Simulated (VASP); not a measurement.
# ScIn (F-43m) in VASP: a series of runs, part 2 of 2

VASP 6.6.1. Earlier steps stand in the parts before.

### Step 3. Single point, PBEsol

This run uses another cell than the first one, of 35.80 Å³/atom, 1.020 times its volume.

Contents of INCAR:

```
SYSTEM = ScIn
ALGO = Normal
EDIFF = 1E-6
ENCUT = 500
GGA = PS
GGA_COMPAT = .FALSE.
ISIF = 2
ISMEAR = 1
LASPH = .TRUE.
LCHARG = .FALSE.
LREAL = .FALSE.
LWAVE = .FALSE.
NBANDS = 19
NELM = 120
PREC = Accurate
SIGMA = 0.1
```

Contents of KPOINTS:

```
k-points
0
G
  5 5 5
  0 0 0
```

Contents of POSCAR:

```
ScIn
1.0
    0.0000000000      3.2958896403      3.2958896403
    3.2958896403      0.0000000000      3.2958896403
    3.2958896403      3.2958896403      0.0000000000
Sc In
1 1
Direct
    0.0000000000      0.0000000000      0.0000000000
    0.2500000000      0.2500000000      0.2500000000
```

Potentials or basis: VASP PAW PBE potentials, release 64 (Sc_sv, In_d).

The run is started by

```console
$ cat potpaw_PBE.64/Sc_sv/POTCAR potpaw_PBE.64/In_d/POTCAR > POTCAR
$ mpirun -np 1 vasp_std > vasp.out
```

OUTCAR:

```text
SYSTEM = ScIn
   EDIFF = 1E-6
   ENCUT = 500
   GGA = PS
   ISIF = 2
   ISMEAR = 1
   LASPH = .TRUE.
   LREAL = .FALSE.
   NELM = 120
   PREC = Accurate

 ion  position               nearest neighbor table
   1  0.000  0.000  0.000-   2 2.85   2 2.85   2 2.85   2 2.85
   2  0.250  0.250  0.250-   1 2.85   1 2.85   1 2.85   1 2.85

  LATTYP: Found a face centered cubic cell.
 ALAT       =     6.5917792806

  Lattice vectors:

 A1 = (   0.0000000000,   3.2958896403,   3.2958896403)
 A2 = (   3.2958896403,   0.0000000000,   3.2958896403)
 A3 = (   3.2958896403,   3.2958896403,   0.0000000000)

Analysis of symmetry for initial positions (statically):
=====================================================================
 Subroutine PRICEL returns:
 Original cell was already a primitive cell.

 Routine SETGRP: Setting up the symmetry group for a
 face centered cubic supercell.

 Subroutine GETGRP returns: Found 24 space group operations
 (whereof 24 operations were pure point group operations)
 out of a pool of 48 trial point group operations.

The static configuration has the point symmetry T_d .

Analysis of symmetry for dynamics (positions and initial velocities):
=====================================================================
 Subroutine PRICEL returns:
 Original cell was already a primitive cell.

 Routine SETGRP: Setting up the symmetry group for a
 face centered cubic supercell.

 Subroutine GETGRP returns: Found 24 space group operations
 (whereof 24 operations were pure point group operations)
 out of a pool of 48 trial point group operations.

The dynamic configuration has the point symmetry T_d .

 Subroutine INISYM returns: Found 24 space group operations
 (whereof 24 operations are pure point group operations),
 and found     1 'primitive' translations

----------------------------------------------------------------------------------------

                                     Primitive cell

  volume of cell :      71.6058

[... 91 lines left out ...]
   IMIX   =      4    mixing-type and parameters
     AMIX     =   0.40;   BMIX     =  1.00
     AMIX_MAG =   1.60;   BMIX_MAG =  1.00
  volume/ion in A,a.u.               =      35.80       241.61
  Fermi-wavevector in a.u.,A,eV,Ry     =   1.137180  2.148959 17.594763  1.293179
  Thomas-Fermi vector in A             =   2.273885
   LORBIT       =      0    0 simple, 1 ext, 2 COOP (PROOUT), +10 PAW based schemes
   GGA     = PS    functional components
   LHFCALC =     F    Hartree Fock is set to
   AEXX    =    0.0000 exact exchange contribution
   IVDW    =     0    specifies the selected vdW correction
   LEPSILON=     F    determine dielectric tensor
   LRPA    =     F    only Hartree local field effects (RPA)
 non-spin polarized calculation
 Methfessel and Paxton  Order N= 1 SIGMA  =   0.10
  energy-cutoff  :      500.00
  volume of cell :       71.61
 maximum number of plane-waves:      1849
 NGX is ok and might be reduce to    36
   NGX = 17   NGY = 17   NGZ = 17

 number of electron      24.0000004 magnetization

 Free energy of the ion-electron system (eV)
  ---------------------------------------------------
  ext. energy  EPLUGINS =         0.00000000
  ---------------------------------------------------
  free energy    TOTEN  =        -7.90677964 eV

  energy without entropy =       -7.90918608  energy(sigma->0) =       -7.90758179

 E-fermi :   2.7154     XC(G=0):  -8.5396

 val. band max:        2.6876680984   @ k =   0.2000   0.2000   0.0000
 cond. band min:       2.7420466815   @ k =   0.4000   0.0000   0.0000
 fundamental gap:      0.0543785831
 Fermi energy:         2.7154145099

 k-point     1 :       0.0000    0.0000    0.0000
  band No.  band energies     occupation
      1     -47.2770      2.00000
      2     -25.9991      2.00000
      3     -25.9991      2.00000
      4     -25.9991      2.00000
      5     -11.4888      2.00000
      6     -11.4888      2.00000
[... 197 lines left out ...]
      6     -11.4915      2.00000
[... 11 lines left out ...]
     18       5.6053      0.00000
     19       9.5138      0.00000

------------------------ aborting loop because EDIFF is reached ----------------------------------------

  FORCE on cell =-STRESS in cart. coord.  units (eV):
  Direction    XX          YY          ZZ          XY          YZ          ZX
  --------------------------------------------------------------------------------------
  -------------------------------------------------------------------------------------
  Total       -0.2486959     -0.2486959     -0.2486959     -0.0000000     -0.0000000      0.0000000
  in kB       -5.5645644     -5.5645644     -5.5645644     -0.0000000     -0.0000000      0.0000000
  external PRESSURE =      -5.5645644 kB  Pullay stress =       0.0000000 kB

 VOLUME and BASIS-vectors are now :
 -----------------------------------------------------------------------------
  energy-cutoff  :      500.00
  volume of cell :       71.61
      direct lattice vectors                 reciprocal lattice vectors
     0.000000000  3.295889640  3.295889640    -0.151704109  0.151704109  0.151704109
     3.295889640  0.000000000  3.295889640     0.151704109 -0.151704109  0.151704109
     3.295889640  3.295889640  0.000000000     0.151704109  0.151704109 -0.151704109

 POSITION                                       TOTAL-FORCE (eV/Angst)
 -----------------------------------------------------------------------------------
      0.00000      0.00000      0.00000        -0.000000      0.000000      0.000000
      1.64794      1.64794      1.64794         0.000000     -0.000000     -0.000000
 -----------------------------------------------------------------------------------
    total drift:                                0.000000      0.000000      0.000000

  FREE ENERGIE OF THE ION-ELECTRON SYSTEM (eV)
  ---------------------------------------------------
  free  energy   TOTEN  =        -7.9067796380 eV

  energy  without entropy=       -7.9091860791  energy(sigma->0) =       -7.90758179
```

Run time: 26 s. Hardware: 1 thread of Intel Xeon 8259CL, shared host; peak memory 0.2 GiB.

What came out:

- Free energy: -7.9068 eV
- Pressure: -0.6 GPa
- Band gap on the k mesh: zero (band 12 reaches 3.11 eV, above the bottom of band 13 at 2.56 eV)

Levels at points of the mesh, in eV from the Fermi level:
```csv
k point,band 8,band 9,band 10,band 11,band 12,band 13,band 14,band 15,band 16,band 17
"(0.00, 0.00, 0.00)",-14.17,-14.17,-6.51,-0.16,-0.16,-0.16,1.37,1.37,4.71,5.95
```

Caveat: the PAW data sets were made with another functional, which shifts forces and pressure a little; spin-orbit coupling is left out, which moves the levels of the heavy elements.

### Step 4. Relaxation of cell and atoms, PBEsol

Contents of INCAR:

```
SYSTEM = ScIn
PREC = Accurate ; ENCUT = 500
EDIFF = 1E-7 ; ISMEAR = 1
SIGMA = 0.1 ; LREAL = .FALSE.
LASPH = .TRUE. ; NELM = 120
ALGO = Normal ; ISIF = 3
LWAVE = .FALSE. ; LCHARG = .FALSE.
GGA = PS ; IBRION = 2
NSW = 80 ; EDIFFG = -0.03
GGA_COMPAT = .FALSE. ; NELMIN = 4
```

Contents of KPOINTS:

```
regular mesh
0
G
  5 5 5
  0 0 0
```

Contents of POSCAR:

```
ScIn
1.0
    0.0000000000      3.2742055281      3.2742055281
    3.2742055281      0.0000000000      3.2742055281
    3.2742055281      3.2742055281      0.0000000000
Sc In
1 1
Direct
    0.0000000000      0.0000000000      0.0000000000
    0.2500000000      0.2500000000      0.2500000000
```

The run is started by

```console
$ cat potpaw_PBE.64/Sc_sv/POTCAR potpaw_PBE.64/In_d/POTCAR > POTCAR
$ mpirun -np 1 vasp_std > vasp.out
```

It took 24 s on 1 thread of Intel Xeon 8259CL, shared host; peak memory 0.2 GiB.

The run converged. Its results:

```
Free energy             : -7.9089 eV
Pressure after relaxing : 0.0 GPa
Band gap on the k mesh  : zero (band 12 reaches 3.24 eV, above the bottom of band 13 at 2.67 eV)
```

Final structure:
```cif
data_structure
_symmetry_space_group_name_H-M 'P 1'
_symmetry_Int_Tables_number 1
_cell_length_a 4.6304
_cell_length_b 4.6304
_cell_length_c 4.6304
_cell_angle_alpha 60.000
_cell_angle_beta 60.000
_cell_angle_gamma 60.000
_cell_volume 70.20
loop_
_atom_site_label
_atom_site_type_symbol
_atom_site_fract_x
_atom_site_fract_y
_atom_site_fract_z
_atom_site_occupancy
Sc1 Sc 0.00000 0.00000 0.00000 1
In1 In 0.25000 0.25000 0.25000 1
```

Levels at points of the mesh, in eV from the Fermi level:
```csv
k point,band 8,band 9,band 10,band 11,band 12,band 13,band 14,band 15,band 16
"(0.00, 0.00, 0.00)",-14.18,-14.18,-6.57,-0.16,-0.16,-0.16,1.39,1.39,4.82
```

Caveat: the relaxation stopped at its first step, so nothing moved; the PAW data sets were made with another functional, which shifts forces and pressure a little; spin-orbit coupling is left out, which moves the levels of the heavy elements.

### Step 5. Summary

| task | cell | gap on the mesh (eV) | pressure (GPa) |
| --- | --- | --- | --- |
| single point | a = 4.630 Å, angles 60.0°, 2 atoms | none | 0.0 |
| single point | a = 4.661 Å, angles 60.0°, 2 atoms | none | -0.6 |
| relaxation of cell and atoms | relaxed from a = 4.630 Å, angles 60.0°, 2 atoms | none | 0.0 |

Alike in all rows: level PBEsol; potentials or basis VASP PAW PBE potentials, release 64 (Sc_sv, In_d); no spin polarisation; k mesh 5 × 5 × 5; cutoff (eV) 500; smearing methfessel-paxton 0.1 eV.

Caveats: the PAW data sets were made with another functional, which shifts forces and pressure a little; spin-orbit coupling is left out, which moves the levels of the heavy elements; the relaxation stopped at its first step, so nothing moved (some runs).

Total energies depend on the potentials used, so only differences within one code and one set of settings carry meaning.
